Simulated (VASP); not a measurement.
# Ba2Pb2F11 (a cell with a defect) in VASP: a series of runs

Runs on Ba2Pb2F11 (a cell with a defect). Level: PBE. Tasks: single point.

Program: VASP 6.6.1. These are calculated values, not measurements. Logs are shortened: lines on timing, memory, paths and dates and some standing lists are left out, and cuts for length are marked.

## 1. Starting point

The cell holds a defect, 15 atoms: a = 10.065 Å, b = 4.959 Å, c = 5.092 Å, α = 96.41°, β = 97.07°, γ = 97.05°.

The cell was built by a generator and needn't be a form met in nature.

## 2. Single point, PBE

File INCAR:

```
  PREC = Accurate
  ENCUT = 520
  EDIFF = 1E-7
  ISMEAR = -1
  SIGMA = 0.05
  LREAL = Auto
  LASPH = True
  NELM = 100
  ALGO = Fast
  ISIF = 2
  LWAVE = False
  LCHARG = False
  GGA = PE
  NBANDS = 76
```

File KPOINTS:

```
regular mesh
0
Gamma
  2 3 3
```

File POSCAR:

```
Ba2Pb2F11
1.0
   10.0647490000     -0.0102870000     -0.0299090000
   -0.6035760000      4.9219660000      0.0085270000
   -0.6124920000     -0.6569660000      5.0122840000
F Ba Pb
11 2 2
Direct
    0.1333222391      0.2682903578      0.8367199111
    0.4179088649      0.2536648441      0.2832866685
    0.8888472382      0.2181583753      0.2647466296
    0.1300792696      0.8613495120      0.2922737047
    0.6428097056      0.8521022810      0.3310702106
    0.3521907464      0.7405673087      0.1428097162
    0.8625381793      0.7370378265      0.1335444945
    0.3782531305      0.1463456955      0.7225205681
    0.8894320707      0.1230776015      0.7187193585
    0.0608609428      0.7359061898      0.6787644551
    0.5635495025      0.7162418549      0.7328534871
    0.2432305723      0.5007278212      0.4996365084
    0.7684972979      0.4935423563      0.4700291424
    0.0099554800      0.9641953281      0.9902631345
    0.5053693806      0.0317956698      0.0146513987
```

Potentials or basis: VASP PAW PBE potentials, release 64 (F, Ba_sv, Pb_d).

Run with:

```console
> cat potpaw_PBE.64/F/POTCAR potpaw_PBE.64/Ba_sv/POTCAR potpaw_PBE.64/Pb_d/POTCAR > POTCAR
> mpirun -np 1 vasp_std > vasp.out
```

OUTCAR:

```text
PREC = Accurate
   ENCUT = 520
   EDIFF = 1E-7
   ISMEAR = -1
   LREAL = Auto
   LASPH = True
   NELM = 100
   ISIF = 2
   GGA = PE

 ion  position               nearest neighbor table
   1  0.133  0.268  0.837-  14 2.11  12 2.47
   2  0.418  0.254  0.283-  15 2.01  12 2.55
   3  0.889  0.218  0.265-  13 2.20  14 2.33
   4  0.130  0.861  0.292-  14 1.99  12 2.50  12 3.25
   5  0.643  0.852  0.331-  15 2.32  13 2.42  13 3.24
   6  0.352  0.741  0.143-  15 2.19  12 2.56
   7  0.863  0.737  0.134-  14 2.01  13 2.42
   8  0.378  0.146  0.723-  15 2.02  12 2.62
   9  0.889  0.123  0.719-  14 2.02  13 2.67  13 3.26
  10  0.061  0.736  0.679-  14 2.00  12 2.50  13 3.05
  11  0.564  0.716  0.733-  15 2.19  13 2.86  12 3.30
  12  0.243  0.501  0.500-   1 2.47   4 2.50  10 2.50   2 2.55   6 2.56   8 2.62   4 3.25  11 3.30
                            14 3.84  15 3.98  14 4.30  14 4.32
  13  0.768  0.494  0.470-   3 2.20   7 2.42   5 2.42   9 2.67  11 2.86  10 3.05   5 3.24   9 3.26
                            15 3.67  14 3.74  14 4.32
  14  0.010  0.964  0.990-   4 1.99  10 2.00   7 2.01   9 2.02   1 2.11   3 2.33  13 3.74  12 3.84
                            12 4.30  13 4.32  12 4.32
  15  0.505  0.032  0.015-   2 2.01   8 2.02  11 2.19   6 2.19   5 2.32  13 3.67  12 3.98

  LATTYP: Found a triclinic cell.
 ALAT       =     5.0921254572
 B/A-ratio  =     1.4717117307
 C/A-ratio  =     1.9765417764
 COS(alpha) =     0.0024129841
 COS(beta)  =     0.1230747819
 COS(gamma) =     0.7534079733

  Lattice vectors:

 A1 = (   0.6124920000,   0.6569660000,  -5.0122840000)
 A2 = (   0.0089160000,   5.5789320000,  -5.0037570000)
 A3 = (  10.0647490000,  -0.0102870000,  -0.0299090000)

Analysis of symmetry for initial positions (statically):
=====================================================================
 Subroutine PRICEL returns:
 Original cell was already a primitive cell.

 Routine SETGRP: Setting up the symmetry group for a
 triclinic supercell.

 Subroutine GETGRP returns: Found  1 space group operations
 (whereof  1 operations were pure point group operations)
 out of a pool of  2 trial point group operations.

The static configuration has the point symmetry C_1 .

Analysis of symmetry for dynamics (positions and initial velocities):
=====================================================================
 Subroutine PRICEL returns:
 Original cell was already a primitive cell.

 Routine SETGRP: Setting up the symmetry group for a
 triclinic supercell.

 Subroutine GETGRP returns: Found  1 space group operations
 (whereof  1 operations were pure point group operations)
 out of a pool of  2 trial point group operations.

The dynamic configuration has the point symmetry C_1 .

 Subroutine INISYM returns: Found  1 space group operations
 (whereof  1 operations are pure point group operations),
 and found     1 'primitive' translations

----------------------------------------------------------------------------------------

                                     Primitive cell

  volume of cell :     248.2236

  direct lattice vectors                    reciprocal lattice vectors
    10.064749000 -0.010287000 -0.029909000     0.099409949  0.012166739  0.013742424
    -0.603576000  4.921966000  0.008527000     0.000286881  0.203159834  0.026663456
    -0.612492000 -0.656966000  5.012284000     0.000592705 -0.000273019  0.199546487

  length of vectors
    10.064798697  4.958843212  5.092125457     0.101090166  0.204902270  0.199547554

  position of ions in fractional coordinates (direct lattice)
     0.133322239  0.268290358  0.836719911
     0.417908865  0.253664844  0.283286668
     0.888847238  0.218158375  0.264746630
     0.130079270  0.861349512  0.292273705
     0.642809706  0.852102281  0.331070211
     0.352190746  0.740567309  0.142809716
     0.862538179  0.737037826  0.133544495
     0.378253130  0.146345696  0.722520568
     0.889432071  0.123077602  0.718719359
     0.060860943  0.735906190  0.678764455
     0.563549503  0.716241855  0.732853487
     0.243230572  0.500727821  0.499636508
     0.768497298  0.493542356  0.470029142
     0.009955480  0.964195328  0.990263134
[... 33 lines left out ...]
     0.000197568 -0.000091006  0.066515496     0.000000000 -0.000000000  0.333333333

  Length of vectors
     0.050545083  0.068300757  0.066515851

  Shift w.r.t. Gamma in fractional coordinates (k-lattice)
     0.000000000  0.000000000  0.000000000

 Subroutine IBZKPT returns following result:
 ===========================================

 Found     10 irreducible k-points:

 Following reciprocal coordinates:
            Coordinates               Weight
  0.000000  0.000000  0.000000      1.000000
  0.500000  0.000000 -0.000000      1.000000
  0.000000  0.333333  0.000000      2.000000
  0.500000  0.333333  0.000000      2.000000
  0.000000  0.000000  0.333333      2.000000
  0.500000  0.000000  0.333333      2.000000
  0.000000  0.333333  0.333333      2.000000
  0.500000  0.333333  0.333333      2.000000
  0.000000 -0.333333  0.333333      2.000000
  0.500000 -0.333333  0.333333      2.000000
   k-points           NKPTS =     10   k-points in BZ     NKDIM =     10   number of bands    NBANDS=     76
   number of dos      NEDOS =    301   number of ions     NIONS =     15
   total plane-waves  NPLWV = 128000
   dimension x,y,z NGX =    80 NGY =   40 NGZ =   40
   dimension x,y,z NGXF=   160 NGYF=   80 NGZF=   80
   ions per type =              11   2   2
   NGX,Y,Z   is equivalent  to a cutoff of  13.21, 13.41, 13.06 a.u.
   NGXF,Y,Z  is equivalent  to a cutoff of  26.43, 26.82, 26.12 a.u.
 SYSTEM =  unknown system
   PREC   = accura    normal or accurate (medium, high low for compatibility)
   ISTART =      0    job   : 0-new  1-cont  2-samecut
   ICHARG =      2    charge: 1-file 2-atom 10-const
   ISPIN  =      1    spin polarized calculation?
   LNONCOLLINEAR =      F non collinear calculations
   LSORBIT =      F    spin-orbit coupling
   LASPH  =      T    aspherical Exc in radial PAW
   ENCUT  =  520.0 eV  38.22 Ry    6.18 a.u.  18.71  9.22  9.47*2*pi/ulx,y,z
   NELM   =    100;   NELMIN=  2; NELMDL= -5     # of ELM steps
   EDIFF  = 0.1E-06   stopping-criterion for ELM
   LREAL  =      T    real-space projection
   EDIFFG = 0.1E-05   stopping-criterion for IOM
   NSW    =      0    number of steps for IOM
   IBRION =     -1    ionic relax: 0-MD 1-quasi-New 2-CG
   NFREE  =      0    steps in history (QN), initial steepest desc. (CG)
   ISIF   =      2    stress and relaxation
   ISYM   =      2    0-nonsym 1-usesym 2-fastsym
   POTIM  = 0.5000    time-step for ionic-motion
   TEBEG  =    0.0;   TEEND  =   0.0 temperature during run
   PSTRESS=    0.0 pullay stress
   NELECT =     125.0000    total number of electrons
   NUPDOWN=      -1.0000    fix difference up-down
   EMIN   =  10.00;   EMAX   =-10.00  energy-range for DOS
   EFERMI =   0.00;   METHOD = LEGACY
   ISMEAR =    -1;   SIGMA  =   0.05  broadening in eV -4-tet -1-fermi 0-gaus
   EFERMI_NEDOS =   21; number of points for ismear=-14 and -15
   IALGO  =     68    algorithm
   IMIX   =      4    mixing-type and parameters
     AMIX     =   0.40;   BMIX     =  1.00
     AMIX_MAG =   1.60;   BMIX_MAG =  1.00
  volume/ion in A,a.u.               =      16.55       111.67
  Fermi-wavevector in a.u.,A,eV,Ry     =   1.302458  2.461289 23.080890  1.696398
  Thomas-Fermi vector in A             =   2.433525
   LORBIT       =      0    0 simple, 1 ext, 2 COOP (PROOUT), +10 PAW based schemes
   GGA     = PE    functional components
   LHFCALC =     F    Hartree Fock is set to
   AEXX    =    0.0000 exact exchange contribution
   IVDW    =     0    specifies the selected vdW correction
   LEPSILON=     F    determine dielectric tensor
   LRPA    =     F    only Hartree local field effects (RPA)
 non-spin polarized calculation
 RMM-DIIS sequential band-by-band and
  energy-cutoff  :      520.00
  volume of cell :      248.22
 maximum number of plane-waves:      6704
 NGX is ok and might be reduce to    80
   NGX = 37   NGY = 19   NGZ = 19

 number of electron     124.9999983 magnetization

 Free energy of the ion-electron system (eV)
  ---------------------------------------------------
  ext. energy  EPLUGINS =         0.00000000
  ---------------------------------------------------
  free energy    TOTEN  =       -66.51160864 eV

  energy without entropy =      -66.46404273  energy(sigma->0) =      -66.48782568

 E-fermi :   1.6573     XC(G=0):  -9.1714

 val. band max:        1.5578694630   @ k =   0.0000   0.3333   0.0000
 cond. band min:       1.6722020643   @ k =   0.0000   0.0000   0.3333
 fundamental gap:      0.1143326014
 Fermi energy:         1.6572835808

 k-point     1 :       0.0000    0.0000    0.0000
  band No.  band energies     occupation
      1     -24.4320      2.00000
      2     -24.2959      2.00000
      3     -22.6415      2.00000
      4     -22.3028      2.00000
      5     -22.1058      2.00000
      6     -21.6880      2.00000
[... 759 lines left out ...]
     73       8.9667      0.00000
     74       9.2762      0.00000
 [bands above 74 left out]

------------------------ aborting loop because EDIFF is reached ----------------------------------------

  FORCE on cell =-STRESS in cart. coord.  units (eV):
  Direction    XX          YY          ZZ          XY          YZ          ZX
  --------------------------------------------------------------------------------------
  -------------------------------------------------------------------------------------
  Total       17.2232746     16.5387368     22.7425861     -4.0543074      0.0651732     -0.9252060
  in kB      111.1688911    106.7504910    146.7936925    -26.1688248      0.4206653     -5.9718103
  external PRESSURE =     121.5710249 kB  Pullay stress =       0.0000000 kB

 VOLUME and BASIS-vectors are now :
 -----------------------------------------------------------------------------
  energy-cutoff  :      520.00
  volume of cell :      248.22
      direct lattice vectors                 reciprocal lattice vectors
    10.064749000 -0.010287000 -0.029909000     0.099409949  0.012166739  0.013742424
    -0.603576000  4.921966000  0.008527000     0.000286881  0.203159834  0.026663456
    -0.612492000 -0.656966000  5.012284000     0.000592705 -0.000273019  0.199546487

 POSITION                                       TOTAL-FORCE (eV/Angst)
 -----------------------------------------------------------------------------------
      0.66744      0.76945      4.19218         0.096714     -0.182053      1.507163
      3.87953      1.05812      1.40958        -0.616580      1.343073      1.214176
      8.65219      0.89070      1.30226         3.068240     -0.729525     -2.094553
      0.61031      4.04618      1.46841         0.574473      0.809854      0.181637
      5.75263      3.96990      1.64746        -0.434232      1.197485     -0.690501
      3.01025      3.54760      0.71158         0.274116     -0.019489     -1.111437
      8.15458      3.53107      0.64985        -0.391550     -1.362620     -1.105123
      3.27615      0.24175      3.61141        -1.263760      0.118746     -1.244313
      8.43741      0.12446      3.57687        -1.372220     -0.217334     -0.271126
     -0.24736      3.17555      3.40662        -0.566257     -1.216096     -0.302069
      4.79081      3.03806      3.66252        -0.263982     -0.571882      0.347350
      1.83980      2.13382      2.50131         1.806840     -0.148379     -0.004355
      7.14895      2.11250      2.33714        -2.341667      0.656830      2.352228
     -1.08829      4.09506      4.97140        -0.855227      2.505676      0.592398
      5.05825      0.14167      0.05859         2.285092     -2.184286      0.628526
 -----------------------------------------------------------------------------------
    total drift:                               -0.000973     -0.001925     -0.009781

  FREE ENERGIE OF THE ION-ELECTRON SYSTEM (eV)
  ---------------------------------------------------
  free  energy   TOTEN  =       -66.5116086352 eV

  energy  without entropy=      -66.4640427263  energy(sigma->0) =      -66.48782568
```

It took 8.1 min on 1 thread of Intel Xeon 6975P-C (Granite Rapids), shared host; peak memory 0.41 GiB.

Results:

| Property | Result |
| --- | --- |
| Free energy | -66.5116 eV |
| Pressure | 12.2 GPa |
| Largest force | 3.786 eV/Å |
| Band gap on the k mesh | none (metal or under the smearing width) |

Forces on the atoms (eV/Å):
```
F    0.097 -0.182  1.507
F   -0.617  1.343  1.214
F    3.068 -0.730 -2.095
F    0.574  0.810  0.182
F   -0.434  1.197 -0.691
F    0.274 -0.019 -1.111
F   -0.392 -1.363 -1.105
F   -1.264  0.119 -1.244
F   -1.372 -0.217 -0.271
F   -0.566 -1.216 -0.302
F   -0.264 -0.572  0.347
Ba   1.807 -0.148 -0.004
Ba  -2.342  0.657  2.352
Pb  -0.855  2.506  0.592
Pb   2.285 -2.184  0.629
```

Levels at points of the mesh, in eV from the Fermi level:
| k point | band 60 | band 61 | band 62 | band 63 | band 64 | band 65 |
| --- | --- | --- | --- | --- | --- | --- |
| (0.00, 0.00, 0.00) | -2.32 | -1.90 | -1.66 | -0.42 | 0.56 | 3.99 |
| (0.50, 0.00, 0.00) | -2.35 | -1.89 | -1.67 | -0.24 | 0.42 | 4.18 |

Caveat: the k mesh is coarse (spacing up to 0.43 Å⁻¹), so the values aren't converged; an odd number of electrons without spin polarisation forces a metal; a magnetic or distorted state may lie lower.

(Continued in part 2 of 2.)
